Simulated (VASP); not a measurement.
Computed with TPSS meta-GGA, VASP's PBE PAW potentials (set 64) (plane waves; VASP).

VASP ran on this input.

KPOINTS:
```
Regular mesh
0
gamma
  7 7 7
0 0 0
```

**POSCAR**
```
Sb
1
    3.9560783586    -2.1606344704    -0.0038453592
    3.9560783586     2.1606344704    -0.0038453592
    2.7794880559     0.0000000000     3.5487119591
Sb
2
Direct
  0.2330873516   0.2330873516   0.2330873516
  0.7669126484   0.7669126484   0.7669126484
```

### INCAR
```
EDIFFG  =  -0.01   # ionic stop
EDIFF  =  1E-7   # SCF stop (eV)
SIGMA  =  0.05   # width (eV)
ISIF  =  4   # ions and shape, fixed volume
LMIXTAU  =  .True.
NELM  =  100   # most electronic steps
ALGO  =  Normal
LCHARG  =  .False.
LWAVE  =  .False.
IBRION  =  2
ENCUT  =  520   # plane-wave cut-off (eV)
PREC  =  Accurate
LASPH  =  .True.   # aspherical one-centre terms
LREAL  =  .False.
METAGGA  =  TPSS
ISMEAR  =  0   # Gaussian
NSW  =  30   # most ionic steps
LMAXMIX  =  4   # l cut-off of mixed one-centre charges
SYSTEM  =  Sb
```

POTCAR, in this order: Sb (PBE.64 set). Program: vasp_std.

Output of the run:

### OSZICAR
```
       N       E                     dE             d eps       ncg     rms          rms(c)
DAV:   1     0.227713169692E+02    0.22771E+02   -0.38055E+03   792   0.913E+02
DAV:   2    -0.223519622438E+02   -0.45123E+02   -0.44250E+02  1004   0.137E+02
DAV:   3    -0.243424777056E+02   -0.19905E+01   -0.18768E+01  1087   0.360E+01
DAV:   4    -0.243687318957E+02   -0.26254E-01   -0.25971E-01  1027   0.380E+00
DAV:   5    -0.243688821637E+02   -0.15027E-03   -0.15025E-03   977   0.315E-01    0.329E+00
DAV:   6    -0.242241001706E+02    0.14478E+00   -0.33140E+00   872   0.224E+01    0.198E+00
DAV:   7    -0.242462668988E+02   -0.22167E-01   -0.51775E-02   925   0.226E+00    0.100E+00
DAV:   8    -0.241991159435E+02    0.47151E-01   -0.63406E-02   793   0.328E+00    0.269E-01
DAV:   9    -0.242520150669E+02   -0.52899E-01   -0.45008E-02   794   0.288E+00    0.464E-02
DAV:  10    -0.242548460705E+02   -0.28310E-02   -0.45087E-03   797   0.885E-01    0.234E-02
DAV:  11    -0.242541060559E+02    0.74001E-03   -0.21933E-03   795   0.659E-01    0.405E-02
DAV:  12    -0.242552071034E+02   -0.11010E-02   -0.68084E-04   794   0.394E-01    0.114E-02
DAV:  13    -0.242552281938E+02   -0.21090E-04   -0.19437E-05   908   0.462E-02    0.498E-03
DAV:  14    -0.242552394907E+02   -0.11297E-04   -0.12171E-05   794   0.593E-02    0.415E-03
DAV:  15    -0.242552423404E+02   -0.28497E-05   -0.21066E-06   801   0.209E-02    0.152E-03
DAV:  16    -0.242552435436E+02   -0.12032E-05   -0.87729E-07   795   0.160E-02    0.441E-04
DAV:  17    -0.242552437281E+02   -0.18441E-06   -0.10402E-07   476   0.466E-03    0.104E-04
DAV:  18    -0.242552437639E+02   -0.35811E-07   -0.15876E-08   399   0.204E-03
   1 F= -.24255244E+02 E0= -.24255244E+02  d E =-.242552E+02
       N       E                     dE             d eps       ncg     rms          rms(c)
DAV:   1    -0.242569655958E+02   -0.17219E-02   -0.50259E-02   837   0.140E+00    0.577E-02
DAV:   2    -0.242571709439E+02   -0.20535E-03   -0.13634E-03   838   0.320E-01    0.232E-02
DAV:   3    -0.242571730485E+02   -0.21046E-05   -0.24839E-05   945   0.472E-02    0.114E-02
DAV:   4    -0.242571707712E+02    0.22773E-05   -0.56807E-06   849   0.214E-02    0.320E-03
DAV:   5    -0.242571700091E+02    0.76215E-06   -0.22876E-06   798   0.180E-02    0.124E-03
DAV:   6    -0.242571719920E+02   -0.19829E-05   -0.10239E-06   793   0.122E-02    0.225E-04
DAV:   7    -0.242571720778E+02   -0.85837E-07   -0.47260E-08   401   0.226E-03
   2 F= -.24257172E+02 E0= -.24257172E+02  d E =-.192831E-02
       N       E                     dE             d eps       ncg     rms          rms(c)
DAV:   1    -0.242573325521E+02   -0.16056E-03   -0.13392E-01   845   0.228E+00    0.897E-02
DAV:   2    -0.242578838996E+02   -0.55135E-03   -0.35900E-03   838   0.519E-01    0.382E-02
DAV:   3    -0.242578956878E+02   -0.11788E-04   -0.66574E-05   941   0.774E-02    0.182E-02
DAV:   4    -0.242578929576E+02    0.27302E-05   -0.13741E-05   855   0.337E-02    0.512E-03
DAV:   5    -0.242578906818E+02    0.22758E-05   -0.59523E-06   798   0.284E-02    0.198E-03
DAV:   6    -0.242578957331E+02   -0.50512E-05   -0.25804E-06   794   0.189E-02    0.342E-04
DAV:   7    -0.242578959265E+02   -0.19340E-06   -0.12219E-07   456   0.357E-03    0.221E-04
DAV:   8    -0.242578959230E+02    0.34997E-08   -0.27356E-08   396   0.189E-03
   3 F= -.24257896E+02 E0= -.24257896E+02  d E =-.265216E-02
       N       E                     dE             d eps       ncg     rms          rms(c)
DAV:   1    -0.242579476799E+02   -0.51753E-04   -0.74618E-03   852   0.538E-01    0.221E-02
DAV:   2    -0.242579820036E+02   -0.34324E-04   -0.20147E-04   846   0.123E-01    0.893E-03
DAV:   3    -0.242579845491E+02   -0.25455E-05   -0.33754E-06   960   0.176E-02    0.437E-03
DAV:   4    -0.242579856307E+02   -0.10816E-05   -0.80821E-07   847   0.804E-03    0.118E-03
DAV:   5    -0.242579853848E+02    0.24583E-06   -0.29404E-07   797   0.618E-03    0.473E-04
DAV:   6    -0.242579855827E+02   -0.19782E-06   -0.12465E-07   562   0.405E-03    0.778E-05
DAV:   7    -0.242579855957E+02   -0.13049E-07   -0.69819E-09   396   0.809E-04
   4 F= -.24257986E+02 E0= -.24257986E+02  d E =-.274183E-02
       N       E                     dE             d eps       ncg     rms          rms(c)
DAV:   1    -0.242581112052E+02   -0.12562E-03   -0.35830E-03   817   0.351E-01    0.251E-02
DAV:   2    -0.242580975052E+02    0.13700E-04   -0.93644E-05   836   0.777E-02    0.145E-02
DAV:   3    -0.242580968254E+02    0.67983E-06   -0.33244E-05   968   0.422E-02    0.354E-03
DAV:   4    -0.242580960417E+02    0.78365E-06   -0.45726E-06   828   0.177E-02    0.123E-03
DAV:   5    -0.242580972253E+02   -0.11836E-05   -0.27013E-06   796   0.150E-02    0.128E-03
DAV:   6    -0.242580977969E+02   -0.57162E-06   -0.45251E-07   814   0.539E-03    0.307E-04
DAV:   7    -0.242580977940E+02    0.29434E-08   -0.28130E-08   397   0.154E-03
   5 F= -.24258098E+02 E0= -.24258098E+02  d E =-.112198E-03
       N       E                     dE             d eps       ncg     rms          rms(c)
DAV:   1    -0.242581411280E+02   -0.43331E-04   -0.28852E-03   817   0.315E-01    0.225E-02
DAV:   2    -0.242581302604E+02    0.10868E-04   -0.75109E-05   837   0.696E-02    0.130E-02
DAV:   3    -0.242581296967E+02    0.56374E-06   -0.26538E-05   968   0.375E-02    0.315E-03
DAV:   4    -0.242581291162E+02    0.58050E-06   -0.35419E-06   828   0.151E-02    0.111E-03
DAV:   5    -0.242581300185E+02   -0.90232E-06   -0.20342E-06   794   0.124E-02    0.113E-03
DAV:   6    -0.242581304407E+02   -0.42222E-06   -0.35648E-07   801   0.444E-03    0.275E-04
DAV:   7    -0.242581304413E+02   -0.65353E-09   -0.24948E-08   399   0.124E-03
   6 F= -.24258130E+02 E0= -.24258130E+02  d E =-.144846E-03
```

**OUTCAR**
```
------------------------ aborting loop because EDIFF is reached ----------------------------------------
  FORCE on cell =-STRESS in cart. coord.  units (eV):
  Direction    XX          YY          ZZ          XY          YZ          ZX
  --------------------------------------------------------------------------------------
  Total        0.4744451      0.4746735      0.4746485     -0.0000000      0.0000000     -0.0000758
  in kB       12.5204251     12.5264528     12.5257945     -0.0000000      0.0000000     -0.0019994
  external PRESSURE =      12.5242241 kB  Pullay stress =       0.0000000 kB
  volume of cell :       60.71
      direct lattice vectors                 reciprocal lattice vectors
     3.929278845 -2.169285895 -0.017983012     0.126800446 -0.230490597 -0.098186661
     3.929278845  2.169285895 -0.017983012     0.126800446  0.230490597 -0.098186661
     2.747977292 -0.000000000  3.548799218     0.001285085  0.000000000  0.280790362
 POSITION                                       TOTAL-FORCE (eV/Angst)
 -----------------------------------------------------------------------------------
      2.48752     -0.00000      0.82385        -0.000690      0.000000     -0.000229
      8.11902     -0.00000      2.68898         0.000690     -0.000000      0.000229
 -----------------------------------------------------------------------------------
    total drift:                                0.000000     -0.000000      0.000000
  FREE ENERGIE OF THE ION-ELECTRON SYSTEM (eV)
  ---------------------------------------------------
  free  energy   TOTEN  =       -24.2581304413 eV

  energy  without entropy=      -24.2581304385  energy(sigma->0) =      -24.25813044

 reached required accuracy - stopping structural energy minimisation
```
(Selected blocks of OUTCAR.)

**CONTCAR**
```
Sb
   1.00000000000000
     3.9292788445151099   -2.1692858952017806   -0.0179830119073676
     3.9292788445151099    2.1692858952017806   -0.0179830119073676
     2.7479772920199439   -0.0000000000000000    3.5487992183699348
  Sb
     2
Direct
     0.2345269090210691    0.2345269090210691    0.2345269090259005
     0.7654730909789310    0.7654730909789310    0.7654730909740994
```

The compound is Sb in the a7 structure. This cell is one point of a volume scan, at 0.97 of the reference volume. Symmetry was kept, so distortions that lower it aren't found.
